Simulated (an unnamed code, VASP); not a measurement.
This is a calculation of Ta3AsAu2O13 for the unnamed code.

File input.yaml:

```yaml
crystal:
  lattice:
    - [5.3113564638, 3.0665093044, 4.197245857]
    - [-5.3113564638, 3.0665093044, 4.197245857]
    - [0.0, -6.1330287403, 4.197245857]
  atoms:
    - { symbol: Ta, position: [0.23108, 0.57229, 0.23108] }
    - { symbol: Ta, position: [0.23108, 0.23108, 0.57229] }
    - { symbol: Ta, position: [0.57229, 0.23108, 0.23108] }
    - { symbol: As, position: [0.55878, 0.55878, 0.55878] }
    - { symbol: Au, position: [0.96559, 0.96559, 0.96559] }
    - { symbol: Au, position: [0.75105, 0.75105, 0.75105] }
    - { symbol: O, position: [0.40884, 0.66762, 0.40884] }
    - { symbol: O, position: [0.40884, 0.40884, 0.66762] }
    - { symbol: O, position: [0.66762, 0.40884, 0.40884] }
    - { symbol: O, position: [0.49726, 0.01313, 0.36024] }
    - { symbol: O, position: [0.36024, 0.49726, 0.01313] }
    - { symbol: O, position: [0.01313, 0.36024, 0.49726] }
    - { symbol: O, position: [0.36024, 0.01313, 0.49726] }
    - { symbol: O, position: [0.01313, 0.49726, 0.36024] }
    - { symbol: O, position: [0.49726, 0.36024, 0.01313] }
    - { symbol: O, position: [0.10963, 0.74806, 0.10963] }
    - { symbol: O, position: [0.10963, 0.10963, 0.74806] }
    - { symbol: O, position: [0.74806, 0.10963, 0.10963] }
    - { symbol: O, position: [0.3084, 0.3084, 0.3084] }
hamiltonian:
  xc: pbe
  pseudopotentials: { kind: paw }
kpoints:
  mp_grid: { grid: [4, 4, 4] }
scf:
  occupations: { method: fermi_dirac, width: 0.05 }
output:
  forces: true
  stress: true
  eigenvalues: true
```

Potentials or basis: unnamed-code PAW.

Run with:

```sh
$ dft run input.yaml --threads 8 --pin off --max-ram 20480MiB --backend cpu --events-out ev --progress --plain --runs-dir out
```

**Question.** Set up the same calculation for VASP 6.6.1. Potentials there: VASP PAW PBE potentials, release 64 (Ta_pv, As, Au, O).

**Answer.** As run (the cutoff follows the program's own potentials):

Contents of INCAR:

```
PREC     = Accurate       # precision mode
ENCUT    = 520            # plane-wave cutoff, eV
EDIFF    = 1E-7           # SCF threshold, eV
ISMEAR   = -1             # smearing method
SIGMA    = 0.05           # smearing width, eV
LREAL    = F              # projectors in reciprocal space
LASPH    = T              # aspherical terms in the spheres
NELM     = 80             # most SCF steps
ALGO     = Normal         # electronic algorithm
ISIF     = 2              # what is computed and relaxed
LWAVE    = F              # write WAVECAR
LCHARG   = F              # write CHGCAR
GGA      = PE             # functional
NBANDS   = 84             # bands
KPAR     = 4
```

KPOINTS

```
Automatic mesh
0
Gamma
  4 4 4
```

Contents of POSCAR:

```
Ta3AsAu2O13
1.0
    5.3113564638      3.0665093044      4.1972458570
   -5.3113564638      3.0665093044      4.1972458570
    0.0000000000     -6.1330287403      4.1972458570
Ta As Au O
3 1 2 13
Direct
    0.2310800000      0.5722900000      0.2310800000
    0.2310800000      0.2310800000      0.5722900000
    0.5722900000      0.2310800000      0.2310800000
    0.5587800000      0.5587800000      0.5587800000
    0.9655900000      0.9655900000      0.9655900000
    0.7510500000      0.7510500000      0.7510500000
    0.4088400000      0.6676200000      0.4088400000
    0.4088400000      0.4088400000      0.6676200000
    0.6676200000      0.4088400000      0.4088400000
    0.4972600000      0.0131300000      0.3602400000
    0.3602400000      0.4972600000      0.0131300000
    0.0131300000      0.3602400000      0.4972600000
    0.3602400000      0.0131300000      0.4972600000
    0.0131300000      0.4972600000      0.3602400000
    0.4972600000      0.3602400000      0.0131300000
    0.1096300000      0.7480600000      0.1096300000
    0.1096300000      0.1096300000      0.7480600000
    0.7480600000      0.1096300000      0.1096300000
    0.3084000000      0.3084000000      0.3084000000
```

Potentials or basis: VASP PAW PBE potentials, release 64 (Ta_pv, As, Au, O).

The run is started by

```bash
$ cat potpaw_PBE.64/Ta_pv/POTCAR potpaw_PBE.64/As/POTCAR potpaw_PBE.64/Au/POTCAR potpaw_PBE.64/O/POTCAR > POTCAR
$ mpirun -np 4 vasp_std > vasp.out
```

Both were run:

|  | VASP | unnamed code | unnamed code less VASP |
| --- | --- | --- | --- |
| gap on the k mesh at the Fermi level (eV) | 0.95 | 0.97 | +0.017 |
| least direct gap on the mesh (eV) | 0.96 | 0.98 | +0.016 |
| pressure (GPa) | -3.2 | -3.7 | -0.48 |
| largest component of the traceless stress (GPa) | 0.75 | 1.00 | +0.254 |
| rms of the force components (eV/Å) | 0.216 | 0.277 | +0.0614 |

Atom by atom the forces differ by 0.086 eV/Å (rms over components). The two sets of potentials don't hold the same shells in valence.

Caveats: spin-orbit coupling is left out, which moves the levels of the heavy elements; the pressure holds a Pulay correction of +0.4 GPa for the finite cutoff (unnamed code). A k mesh can miss the band edges.

Run times:

- unnamed code: 10 s of wall time on 8 threads of an Intel Xeon Platinum 8259CL (Skylake/Cascade Lake), started by `dft run input.yaml --threads 8 --pin off --max-ram 20480MiB --backend cpu --events-out ev --progress --plain --runs-dir out`.

Each run was timed once on a host shared with other jobs, which can slow it. A time includes anything else that the run computed. The unnamed code was a development build. These times show the scale of the cost.
